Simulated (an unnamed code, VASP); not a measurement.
# Two plane-wave programs on TlFeGe2

Contents of POSCAR:

```
TlFeGe2
1.0
    0.0000000000      5.1661290000      0.0000000000
    5.6333390000     -2.5830640000      0.0000000000
    3.1582460000      0.0000000000     -5.8987590000
Ge Tl Fe
4 2 2
Direct
    0.5357000000      0.0714000000      0.7101000000
    0.4643000000      0.9286000000      0.2899000000
    0.1783000000      0.3566000000      0.9093000000
    0.8217000000      0.6434000000      0.0907000000
    0.1752000000      0.3504000000      0.3686000000
    0.8248000000      0.6496000000      0.6314000000
    0.2493000000      0.0000000000      0.0000000000
    0.7507000000      0.0000000000      0.0000000000
```

File INCAR.step1:

```
SYSTEM = TlFeGe2
ALGO = Normal
EDIFF = 1E-4
ENCUT = 520
GGA = PE
ISMEAR = -1
LASPH = .TRUE.
LCHARG = .FALSE.
LREAL = .FALSE.
LWAVE = .TRUE.
NBANDS = 59
NELM = 100
PREC = Accurate
SIGMA = 0.1
```

INCAR.step2

```
SYSTEM = TlFeGe2
ALGO = Normal
EDIFF = 1E-6
ENCUT = 520
ISIF = 2
ISMEAR = -1
ISTART = 1
LASPH = .TRUE.
LCHARG = .FALSE.
LMIXTAU = .TRUE.
LREAL = .FALSE.
LWAVE = .FALSE.
METAGGA = R2SCAN
NBANDS = 59
NELM = 100
PREC = Accurate
SIGMA = 0.1
```

File KPOINTS:

```
k-points
0
G
  4 4 3
  0 0 0
```

Input for the unnamed code:

```yaml
crystal:
  lattice:
    - [0.0, 5.166129, 0.0]
    - [5.633339, -2.583064, 0.0]
    - [3.158246, 0.0, -5.898759]
  atoms:
    - { symbol: Ge, position: [0.5357, 0.0714, 0.7101] }
    - { symbol: Ge, position: [0.4643, 0.9286, 0.2899] }
    - { symbol: Tl, position: [0.1752, 0.3504, 0.3686] }
    - { symbol: Tl, position: [0.8248, 0.6496, 0.6314] }
    - { symbol: Fe, position: [0.2493, 0.0, 0.0] }
    - { symbol: Fe, position: [0.7507, 0.0, 0.0] }
    - { symbol: Ge, position: [0.1783, 0.3566, 0.9093] }
    - { symbol: Ge, position: [0.8217, 0.6434, 0.0907] }
  symmetry: { tolerance: 0.0003 }
kpoints:
  mp_grid: { grid: [4, 4, 3], shift: [0, 0, 0] }
magnetization:
  spin_polarized: false
scf:
  occupations: { method: fermi_dirac }
  algorithm: direct_min
hamiltonian:
  pseudopotentials: { kind: paw }
  xc: r2scan
basis:
  ecutwfc: 500
output:
  forces: true
  stress: true
  eigenvalues: true
```

The cell was built by a generator and needn't be a form met in nature.

Alike in both runs: task single point; functional r2SCAN; k mesh 4 × 4 × 3; no spin polarisation.

|  | VASP | unnamed code |
| --- | --- | --- |
| version | VASP 6.6.1 | unnamed code |
| potentials or method | VASP PAW PBE potentials, release 64 (Ge_d, Tl_d, Fe) | PAW plane waves |
| plane-wave cutoff (eV) | 520 | 500 |
| occupations | fermi-dirac, width 0.1 eV | fermi-dirac |
| valence electrons in the cell | 98 | 114 |

```csv
,VASP,unnamed code,unnamed code less VASP
gap on the k mesh at the Fermi level (eV),none,none,-
pressure (GPa),4.0,3.9,-0.06
largest component of the traceless stress (GPa),1.96,1.95,-0.003
rms of the force components (eV/Å),0.459,0.449,-0.0100
```

A gap of «none» marks a metal or a gap that the smearing closes. The two sets of potentials don't hold the same shells in valence.

Caveats: the PAW data sets were made with another functional, which shifts forces and pressure a little (VASP). Spin-orbit coupling is left out, which matters for the levels of Tl. Spin polarisation is off, so any magnetic state and its effect on volume and gap are missing.

Cost of the runs:

|  | unnamed code | VASP |
| --- | --- | --- |
| wall time | 66 s | not given |
| run on | 1 thread | 1 core |
| processor | Intel Xeon Platinum 8559C (Emerald Rapids) | Intel Xeon Platinum 8488C (Sapphire Rapids) |
| launch command | `dft run input.yaml --threads 1 --pin off --max-ram 2560MiB --backend cpu --events-out ev --progress --plain --runs-dir out` | `mpirun -np 1 vasp_std > vasp.out` |

Each time is that of a single run on a host shared with other jobs, which can slow it. A time includes anything else that the run computed. The unnamed code was a development build. These times show the scale of the cost.
